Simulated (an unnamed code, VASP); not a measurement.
## SnW (zincblende type (invented)) in two plane-wave programs

Aim: how closely do two programs agree when they are given the same cell, functional and k mesh? The cell is generated by rule, not measured, and may not be a known phase. The cell is taken from a series of runs on this material, whose earlier steps may have relaxed, scaled, displaced or heated it; both programs get it as it stands.

Method: plane waves, with VASP 6.6.1 beside it; PBE, in the unnamed code.

## 1. Starting point

Symmetry: F-43m, No. 216, cubic system. Conventional cell: a = 6.191 Å, b = 6.191 Å, c = 6.191 Å, α = 90.00°, β = 90.00°, γ = 90.00°. Nearest to W lie 4 Sn at 2.68 Å. Nearest to Sn lie 4 W at 2.68 Å. Farther neighbours are not listed.

As a file:

```cif
data_structure
_symmetry_space_group_name_H-M 'F-43m'
_symmetry_Int_Tables_number 216
_cell_length_a 6.1906
_cell_length_b 6.1906
_cell_length_c 6.1906
_cell_angle_alpha 90.000
_cell_angle_beta 90.000
_cell_angle_gamma 90.000
_cell_volume 237.24
loop_
_atom_site_label
_atom_site_type_symbol
_atom_site_symmetry_multiplicity
_atom_site_Wyckoff_symbol
_atom_site_fract_x
_atom_site_fract_y
_atom_site_fract_z
_atom_site_occupancy
W1 W 4 a 0.00000 0.00000 0.00000 1
Sn1 Sn 4 c 0.25000 0.25000 0.25000 1
```

## 2. VASP: relaxation of cell and atoms, PBE

The relaxed volume is the usual yardstick between codes: in a stiff, nearly cubic crystal its relative difference is about their pressure difference at one cell divided by the bulk modulus.

Lines of VASP's logs that name or quote its potential files are left out.

INCAR reads:

```
SYSTEM = SnW
PREC = Accurate
ENCUT = 600
EDIFF = 1E-07
NELM = 120
ISMEAR = 0
SIGMA = 0.1
LREAL = .FALSE.
ALGO = Normal
GGA = PE
NBANDS = 16
LASPH = .TRUE.
LORBIT = 11
LWAVE = .FALSE.
LCHARG = .FALSE.
ISIF = 3
IBRION = 2
NSW = 80
EDIFFG = -0.005
GGA_COMPAT = .FALSE.
NELMIN = 4
```

POSCAR reads:

```
SnW
1.0
    0.0000000000      3.0952840000      3.0952840000
    3.0952840000      0.0000000000      3.0952840000
    3.0952840000      3.0952840000      0.0000000000
W Sn
1 1
Direct
    0.0000000000      0.0000000000      0.0000000000
    0.7500000000      0.7500000000      0.7500000000
```

KPOINTS reads:

```
Automatic mesh
0
Gamma
12 12 12
0 0 0
```

PAW data sets: W and Sn_d (PBE family, release 64).

Run with:

```bash
mpirun -np 1 vasp_std
```

Numbers of over 12 decimals in the logs are rounded to 6 here.

The program printed:

```text
[banner, memory and clock lines left out]
running    1 mpi-ranks, on    1 nodes
 distrk:  each k-point on    1 cores,    1 groups
 distr:  one band on    1 cores,    1 groups

 POSCAR found type information on POSCAR W Sn
 POSCAR found :  2 types and       2 ions
 LDA part: xc-table for (Slater+PW92), standard interpolation
 POSCAR, INCAR and KPOINTS ok, starting setup
 FFT: planning ... GRIDC
 FFT: planning ... GRID_SOFT
 FFT: planning ... GRID
 WAVECAR not read
 entering main loop
       N       E                     dE             d eps       ncg     rms          rms(c)
DAV:   1     0.131849924928E+03    0.13185E+03   -0.10832E+04  2328   0.166E+03
DAV:   2    -0.138218404881E+00   -0.13199E+03   -0.12853E+03  2520   0.411E+02
DAV:   3    -0.129302803459E+02   -0.12792E+02   -0.12504E+02  3056   0.105E+02
DAV:   4    -0.132617819281E+02   -0.33150E+00   -0.33098E+00  2616   0.187E+01
DAV:   5    -0.132708124837E+02   -0.90306E-02   -0.90302E-02  3208   0.312E+00    0.106E+01
DAV:   6    -0.124600223844E+02    0.81079E+00   -0.48570E+00  3096   0.918E+00    0.267E+00
DAV:   7    -0.124211649880E+02    0.38857E-01   -0.27795E-01  2848   0.479E+00    0.257E+00
DAV:   8    -0.124109779258E+02    0.10187E-01   -0.37466E-02  3600   0.243E+00    0.239E-01
DAV:   9    -0.124102324359E+02    0.74549E-03   -0.32476E-03  2952   0.871E-01    0.106E-01
DAV:  10    -0.124103071316E+02   -0.74696E-04   -0.28545E-04  3432   0.189E-01    0.201E-02
DAV:  11    -0.124103162899E+02   -0.91583E-05   -0.27955E-05  2728   0.664E-02    0.898E-03
DAV:  12    -0.124103177730E+02   -0.14831E-05   -0.27059E-06  2904   0.186E-02    0.489E-03
DAV:  13    -0.124103178105E+02   -0.37557E-07   -0.23474E-07  2720   0.389E-03
   1 F= -.12410318E+02 E0= -.12399674E+02  d E =-.124103E+02
 curvature:   0.00 expect dE= 0.000E+00 dE for cont linesearch  0.000E+00
 trial: gam= 0.00000 g(F)=  0.790E-48 g(S)=  0.261E-02 ort = 0.000E+00 (trialstep = 0.100E+01)
 search vector abs. value=  0.261E-02
 bond charge predicted
       N       E                     dE             d eps       ncg     rms          rms(c)
DAV:   1    -0.124437650103E+02   -0.33447E-01   -0.70280E-01  2912   0.125E+01    0.109E+00
DAV:   2    -0.124162054388E+02    0.27560E-01   -0.55345E-02  2896   0.337E+00    0.414E-01
DAV:   3    -0.124108224046E+02    0.53830E-02   -0.12672E-02  2920   0.179E+00    0.102E-01
DAV:   4    -0.124104353737E+02    0.38703E-03   -0.75879E-04  3504   0.272E-01    0.418E-02
DAV:   5    -0.124103566245E+02    0.78749E-04   -0.54751E-05  3136   0.697E-02    0.111E-02
DAV:   6    -0.124103505225E+02    0.61020E-05   -0.43383E-06  3448   0.172E-02    0.594E-03
DAV:   7    -0.124103507048E+02   -0.18234E-06   -0.15177E-06  2888   0.160E-02    0.144E-03
DAV:   8    -0.124103510334E+02   -0.32853E-06   -0.12440E-07  2280   0.260E-03    0.481E-04
DAV:   9    -0.124103509709E+02    0.62477E-07   -0.37526E-08  1400   0.217E-03
   2 F= -.12410351E+02 E0= -.12400028E+02  d E =-.331604E-04
 trial-energy change:   -0.000033  1 .order   -0.000005   -0.002613    0.002602
 step:   0.5090(harm=  0.5010)  dis= 0.00000  next Energy=   -12.410986 (dE=-0.669E-03)
 bond charge predicted
       N       E                     dE             d eps       ncg     rms          rms(c)
DAV:   1    -0.124190234642E+02   -0.86724E-02   -0.17232E-01  2912   0.632E+00    0.531E-01
DAV:   2    -0.124124566249E+02    0.65668E-02   -0.13077E-02  2896   0.163E+00    0.204E-01
DAV:   3    -0.124111320300E+02    0.13246E-02   -0.31051E-03  2880   0.887E-01    0.510E-02
DAV:   4    -0.124110239055E+02    0.10812E-03   -0.20132E-04  3536   0.141E-01    0.210E-02
DAV:   5    -0.124109949804E+02    0.28925E-04   -0.14383E-05  3080   0.369E-02    0.573E-03
DAV:   6    -0.124109907451E+02    0.42353E-05   -0.11658E-06  3496   0.893E-03    0.315E-03
DAV:   7    -0.124109894329E+02    0.13122E-05   -0.45585E-07  2656   0.890E-03    0.819E-04
DAV:   8    -0.124109892668E+02    0.16611E-06   -0.35790E-08  1400   0.141E-03    0.228E-04
DAV:   9    -0.124109892907E+02   -0.23865E-07   -0.10583E-08  1304   0.130E-03
   3 F= -.12410989E+02 E0= -.12400511E+02  d E =-.671480E-03
 curvature:  -0.25 expect dE=-0.119E-06 dE for cont linesearch -0.119E-06
 trial: gam= 0.00000 g(F)=  0.296E-47 g(S)=  0.476E-06 ort =-0.353E-04 (trialstep = 0.902E+00)
 search vector abs. value=  0.477E-06
 reached required accuracy - stopping structural energy minimisation
```

From OUTCAR (step 2):

```text
ion  position               nearest neighbor table
   1  0.000  0.000  0.000-   2 2.68   2 2.68   2 2.68   2 2.68
   2  0.750  0.750  0.750-   1 2.68   1 2.68   1 2.68   1 2.68

  LATTYP: Found a face centered cubic cell.
 ALAT       =     6.1905680000

 Subroutine GETGRP returns: Found 24 space group operations
 (whereof 24 operations were pure point group operations)

The static configuration has the point symmetry T_d .

 Found     72 irreducible k-points:

   k-points           NKPTS =     72   k-points in BZ     NKDIM =     72   number of bands    NBANDS=     16

   dimension x,y,z NGX =    36 NGY =   36 NGZ =   36
   dimension x,y,z NGXF=    72 NGYF=   72 NGZF=   72

   ENCUT  =  600.0 eV  44.10 Ry    6.64 a.u.   8.74  8.74  8.74*2*pi/ulx,y,z

   NELECT =      20.0000    total number of electrons

 k-points in reciprocal lattice and weights: Automatic mesh
   0.00000000  0.00000000  0.00000000       0.001
   0.08333333  0.00000000  0.00000000       0.005
   0.16666667  0.00000000  0.00000000       0.005
   0.25000000  0.00000000  0.00000000       0.005
   0.33333333  0.00000000  0.00000000       0.005
   0.41666667  0.00000000  0.00000000       0.005
   0.50000000  0.00000000  0.00000000       0.002
   0.08333333  0.08333333  0.00000000       0.003
   0.16666667  0.08333333  0.00000000       0.014
[...]
-0.33333333  0.50000000  0.16666667       0.007
  -0.25000000  0.50000000  0.25000000       0.003

 average (electrostatic) potential at core
       1 -41.5512       2-101.8634

 E-fermi :   4.1780

 k-point     1 :       0.0000    0.0000    0.0000
  band No.  band energies     occupation
    ...
      7       2.1590      2.00000
      8       2.1590      2.00000
      9       2.1590      2.00000
     10       4.1843      0.92871
     11       4.1843      0.92868
     12       8.7834      0.00000
     13      11.0880      0.00000
     14      11.0880      0.00000
     15      11.0880      0.00000
     16      11.2887      0.00000

 k-point     2 :       0.0833    0.0000    0.0000
  band No.  band energies     occupation
    ...
      7       2.0641      2.00000
      8       2.1898      2.00000
      9       2.1898      2.00000
     10       4.1648      1.14827
     11       4.1648      1.14824
     12       8.8338      0.00000
     13       9.9267      0.00000
     14      10.6308      0.00000
     15      10.6308      0.00000
     16      11.7124      0.00000

 k-point     3 :       0.1667    0.0000    0.0000
  band No.  band energies     occupation
    ...
      7       1.8199      2.00000
      8       2.2692      2.00000
      9       2.2692      2.00000
     10       4.1292      1.50961
     11       4.1292      1.50958
     12       8.0296      0.00000
     13       9.5061      0.00000
     14      10.0186      0.00000
     15      10.0186      0.00000
     16      11.9479      0.00000

  Total        0.0025659      0.0025659      0.0025659      0.0000000      0.0000000      0.0000000
  in kB        0.0698012      0.0698012      0.0698012      0.0000000      0.0000000      0.0000000
  external PRESSURE =       0.0698012 kB  Pullay stress =       0.0000000 kB

  energy-cutoff  :      600.00
  volume of cell :       58.90
      direct lattice vectors                 reciprocal lattice vectors
    -0.000000000  3.088062367  3.088062367    -0.161913828  0.161913828  0.161913828
     3.088062367  0.000000000  3.088062367     0.161913828 -0.161913828  0.161913828
     3.088062367  3.088062367 -0.000000000     0.161913828  0.161913828 -0.161913828

 POSITION                                       TOTAL-FORCE (eV/Angst)
 -----------------------------------------------------------------------------------
      0.00000      0.00000      0.00000         0.000000      0.000000      0.000000
      4.63209      4.63209      4.63209        -0.000000     -0.000000     -0.000000
 -----------------------------------------------------------------------------------
    total drift:                               -0.000000     -0.000000     -0.000000

  FREE ENERGIE OF THE ION-ELECTRON SYSTEM (eV)
  ---------------------------------------------------
  free  energy   TOTEN  =       -12.4109892907 eV

  energy  without entropy=      -12.3900329001  energy(sigma->0) =      -12.40051110

 reached required accuracy - stopping structural energy minimisation

 total charge
# of ion       s       p       d       tot
------------------------------------------
    1        0.589   0.303   3.961   4.852
    2        1.162   1.415  10.007  12.584
--------------------------------------------------
tot          1.751   1.717  13.968  17.436

[... 3 further parts left out ...]
```

The run keeps the 24 symmetry operations of its start, so it cannot find a distortion of lower symmetry.

## 3. The unnamed code: relaxation of cell and atoms, PBE

The unnamed code runs on its default PAW (the set named soft_2) files.

The same cell, functional, mesh and smearing now go to the unnamed code, which takes its cutoff from its data sets.

input.yaml reads:

```yaml
crystal:
  lattice:
    - [0.0, 3.0952839739, 3.0952839739]
    - [3.0952839739, 0.0, 3.0952839739]
    - [3.0952839739, 3.0952839739, 0.0]
  atoms:
    - { symbol: W, position: [0.0, 0.0, 0.0] }
    - { symbol: Sn, position: [0.75, 0.75, 0.75] }
kpoints:
  mp_grid: { grid: [12, 12, 12] }
hamiltonian:
  xc: pbe
scf:
  occupations: { method: gaussian, width: 0.1 }
output:
  forces: true
  stress: true
  eigenvalues: true
  write_density: true
  write_potential: true
  elf: true
  volumetric_format: npy
relax:
  adjacent_minimum: "off"
  f_tol: 0.005
  max_steps: 80
  cell: { stress_tol: 0.05 }
```

Run with:

```bash
dft run input.yaml --threads 2 --pin off --max-ram 5120MiB --backend cpu --events-out ev --progress --plain --runs-dir out
```

The program printed:

```text
Engine: dft, aarch64-unknown-linux-gnu
Pseudopotentials: kind: paw
Pseudopotential: W, paw, valence charge 14, recommended cutoff 420 eV (normal), W.paw
Pseudopotential: Sn, paw, valence charge 14, recommended cutoff 420 eV (normal), Sn.paw
Functional definition: PBE
  parameter kappa = 0.804
  parameter beta = 0.066725
  exchange = pbe_x(kappa = kappa, mu = beta*pi^2/3)
  correlation = pbe_c(beta = beta)
Crystal: 2 atoms, lattice volume = 59.310 Å³
Basis set: ecut = 420 eV, 1211 PW (Γ), exchange–correlation on 60×60×60 points (8 copies of the dense FFT grid, shifted against one another)
Bands: 18, of which v1, the nominal top of the filled ones, is band 14 counted from 1 (13 counted from 0)
Symmetry: 24 space group operations
Space group: F-43m (ITA 216), of the structure as read, at distance tolerance 3.9e-5 Å
k-points: 72 of 1728 (time reversal used)
Non-local potential: W, projectors of the file, l = 0: 3, l = 1: 2, l = 2: 2, l = 3: 1
Non-local potential: Sn, projectors of the file, l = 0: 2, l = 1: 2, l = 2: 2, l = 3: 2
PAW form: soft (Blöchl's): semilocal exchange-correlation on the pseudo side does not see the compensation charge
PAW one-centre angular grid: W, 590 points (default); XC on 64 Gauss nodes
PAW one-centre angular grid: Sn, 590 points (default); XC on 64 Gauss nodes
Initial density: superposition of atomic densities (neutral atoms: chi_scale 0, normalization atom), corrected by the library's trained network
Initial wavefunctions: pseudopotential atomic-orbital guess
Functional: x = pbe(κ = 0.804, μ = 0.219515), c = pbe(β = 0.066725)
SCF iter   1: F=—  HF=-16404.607412 eV  |F-HF|=—  |Δ(HF+E_count)|=         —  Δρ=5.58e-3  dr2=1.15e-2  ethr=1.77e-3  ⟨swp⟩=5.9  Hψ=6920  notcnv=0
preconditioner: auto → LDOS  [metal: Δε(μ)=0.012 eV  Ē_g=13.575 eV  σ=0.100 eV  W_gap=0.07  n_scr=14 (ndim 8)  ℏωp=21.6 eV  f_vac=0.010  D(μ)=4.15/eV (n_scr^D=58)  β→1.0]
SCF iter   2: F=—  HF=-16404.606930 eV  |F-HF|=—  |Δ(HF+E_count)|=   4.82e-4  Δρ=9.97e-4  dr2=6.10e-4  ethr=4.09e-5  ⟨swp⟩=1.8  Hψ=2038  notcnv=0
preconditioner: auto → Kerker (q_TF=auto, 2.407 Å⁻¹)  [metal: Δε(μ)=0.014 eV  Ē_g=13.522 eV  σ=0.100 eV  W_gap=0.08  n_scr=14 (ndim 8)  ℏωp=21.6 eV  f_vac=0.008  D(μ)=4.18/eV (n_scr^D=58)  β→0.5]
SCF iter   3: F=—  HF=-16404.606974 eV  |F-HF|=—  |Δ(HF+E_count)|=   4.44e-5  Δρ=3.70e-4  dr2=6.00e-5  ethr=2.18e-6  ⟨swp⟩=3.0  Hψ=2142  notcnv=0
SCF iter   4: F=—  HF=-16404.607006 eV  |F-HF|=—  |Δ(HF+E_count)|=   3.15e-5  Δρ=1.31e-4  dr2=1.66e-5  ethr=2.14e-7  ⟨swp⟩=2.5  Hψ=1683  notcnv=0
SCF iter   5: F=—  HF=-16404.607005 eV  |F-HF|=—  |Δ(HF+E_count)|=   8.21e-7  Δρ=3.24e-5  dr2=1.21e-6  ethr=5.94e-8  ⟨swp⟩=2.1  Hψ=1704  notcnv=0
SCF iter   6: F=—  HF=-16404.607005 eV  |F-HF|=—  |Δ(HF+E_count)|=   3.23e-7  Δρ=1.28e-5  dr2=1.51e-7  ethr=4.32e-9  ⟨swp⟩=2.0  Hψ=1620  notcnv=0
SCF iter   7: F=-16404.607006 eV  HF=-16404.607006 eV  |F-HF|=2.91e-9  |Δ(HF+E_count)|=   3.22e-8  Δρ=4.07e-6  dr2=1.03e-8  ethr=3.57e-10  ⟨swp⟩=9.3  Hψ=8386  notcnv=0
SCF 1 converged in 7 iterations: F = -16404.607006 eV  dr2 = 1.03e-8
  greatest PAW one-centre occupation: 0.999 electrons in one spin orbital (limit 2), on the W atom at site 0 (counted from 0), in its partial waves of l = 0
relax step   1: F+E_penalty+E_count = -16404.60700552 eV  Δ(F+E_penalty+E_count) = +0.000e0 eV  max|allowed force component| = 1.804e-16 eV/Å  Δτ_max = 0.0000 Å  P = -0.131 GPa  Ω = 59.310 Å³  (7 SCF iters, dr2 threshold 1.00e-7 eV, accepted)
[...]
relax step   2: F+E_penalty+E_count = -16404.60704376 eV  Δ(F+E_penalty+E_count) = -3.824e-5 eV  max|allowed force component| = 1.966e-16 eV/Å  Δτ_max = 0.0000 Å  P = +0.149 GPa  Ω = 59.086 Å³  energy of the carried Pulay correction = +4.997e-5 eV  (4 SCF iters, dr2 threshold 4.30e-8 eV, rejected (line search))
[...]
relax step   3: F+E_penalty+E_count = -16404.60707232 eV  Δ(F+E_penalty+E_count) = -6.680e-5 eV  max|allowed force component| = 1.850e-16 eV/Å  Δτ_max = 0.0000 Å  P = -0.001 GPa  Ω = 59.205 Å³  energy of the carried Pulay correction = +2.341e-5 eV  (7 SCF iters, accepted)
[...]
relax step   4: F+E_penalty+E_count = -16404.60704849 eV  Δ(F+E_penalty+E_count) = +2.383e-5 eV  max|allowed force component| = 1.642e-16 eV/Å  Δτ_max = 0.0000 Å  P = -0.000 GPa  Ω = 59.205 Å³  stress off target by 4.86e-4 GPa  SCF on the basis re-selected at this cell (its energy is not comparable with the rows above)  (4 SCF iters)
basis re-selected at this cell: Δ(F+E_penalty+E_count) = +2.383e-5 eV, ΔP = +0.000 GPa vs the last step (what re-selecting the basis moved, of the pressure what is left beyond the Pulay correction that the steps carried, after the strain that the cell walked since its last selection, with what the two solves' SCF thresholds leave and, on support functions, any second-order correction that the steps lacked; it is no m [...]
SCF converged after 4 iterations
Free energy (F): -16404.607048 eV
Harris-Foulkes:  -16404.607048 eV  (|F-HF|=7.28e-12)
Internal energy: -16404.586132 eV  (E = F + TS)
E sigma→0 (E₀):  -16404.596590 eV
Entropy (-TS):   -0.020916 eV (-10.458 meV/atom)
Fermi energy:    9.391628 eV
--- Per-component energies (eV) ---
  E_band       = -347.209535
  E_kinetic    = 633.253425
  E_local      = -2273.890720  (includes V_loc(G=0)·N_el)
  E_nonlocal   = -27.249814
  E_hartree    = 1066.858921
  E_xc         = -644.596691
  E_vxc        = -328.614162  (∫ρ·V_xc dr)
  E_paw        = -12701.621144  (= ΣΔE_a)
  E_vpaw       = -484.426076  (= ΣTr[D̂ρ^β])
  E_aug_tail   = -0.000061  (compensation charges beyond the density's cutoff)
  E_ewald      = -2457.340049
  E_smearing   = -0.020916  (= −TS)
  E_closure    = 0.000000  (closes the sum)
  Σ components = -16404.607048   (vs F -16404.607048, Δ=0.00e0)
--- Forces (eV/Å), atoms counted from 1 ---
  atom   1  W     -0.00000000     0.00000000     0.00000000
  atom   2  Sn    -0.00000000    -0.00000000    -0.00000000
  max |Σ_I F_I| component: 1.46e-16 eV/Å
--- Stress (GPa, compression-positive) ---
       -0.000486      -0.000000      -0.000000
       -0.000000      -0.000486      -0.000000
       -0.000000      -0.000000      -0.000486
  P = ⅓ Tr σ = -0.0005 GPa (-0.005 kbar)
--- Band table (eV; the first three rows and the last of 72) ---
  k-point 0: bands = [... 10 lower, 7.3717, 7.3717, 7.3717, 9.3987, 9.3987, 13.9190, 16.2441, 16.2441]
  k-point 1: bands = [... 10 lower, 7.2766, 7.4024, 7.4024, 9.3792, 9.3792, 13.9766, 15.0934, 15.7973]
  k-point 2: bands = [... 10 lower, 7.0320, 7.4816, 7.4816, 9.3438, 9.3438, 13.2114, 14.6486, 15.1903]
  k-point 71: bands = [... 10 lower, 6.4926, 6.8542, 8.5729, 8.9018, 9.5218, 9.6560, 10.7425, 11.8289]
--- Relaxed structure (3 steps of the walk, 2 accepted, 1 SCFs on fresh bases) ---
  F+E_penalty+E_count = -16404.60704849 eV   max|allowed force component| = 1.642e-16 eV/Å   (the final SCF, on the basis selected at the relaxed cell)
  cell:  # Å, volume = 59.2052 Å³
    - [0, 3.093451, 3.093451]
    - [3.093451, 0, 3.093451]
    - [3.093451, 3.093451, 0]
  atoms:
    - { symbol: W, position: [0, 0, 0] }
    - { symbol: Sn, position: [0.750000, 0.750000, 0.750000] }
```

Wall time 17 s (2 threads of Arm Neoverse V1, shared host).

## 4. Side by side

Known differences besides the potentials themselves: the data sets hold 28 valence electrons in the unnamed code (on its default PAW (the set named soft_2) files) and 20 in VASP; the cutoff is 420 eV in the unnamed code and 600 eV in VASP; the unnamed code adds a Pulay correction to the stress that steers its cell, VASP none. Total energies have different zeros and are not compared.

Compared:

```
                                         quantity  unnamed  VASP  difference
                                      volume (Å³)   59.21  58.90     +0.52 %
edge a after relaxation, in the typed setting (Å)   4.375  4.367     +0.17 %
```

## 5. What came out

```
difference in volume (relaxation of cell and atoms, PBE) : 0.52 %
```

The difference in volume is 0.52 % (relaxation of cell and atoms, PBE), within the 1.2 % picked in this series as the mark of a large difference, as far as the stopping tolerances let one tell. The data sets hold unlike numbers of valence electrons (28 in the unnamed code and 20 in VASP), so part of the differences may come from the potentials. 1 further pair of this series is not shown here. Such differences can come from data sets, numerical settings and the points named under the comparisons, not from the functional's error against experiment.

[Lines on the potential files, build, host, timing and source positions are cut from VASP's logs without a mark.]

[Logs are printed without paths, hosts, clocks, repeated set-up lines and the standing remarks that a program may print on its own settings, such as how far it seeks lower states.]

[Hosts, paths, dates, database ids (printed as entryN), source tags and the programs' standing remarks are cut or masked in the printed files.]

[VASP runs that did not converge can be left out without a line of their own.]
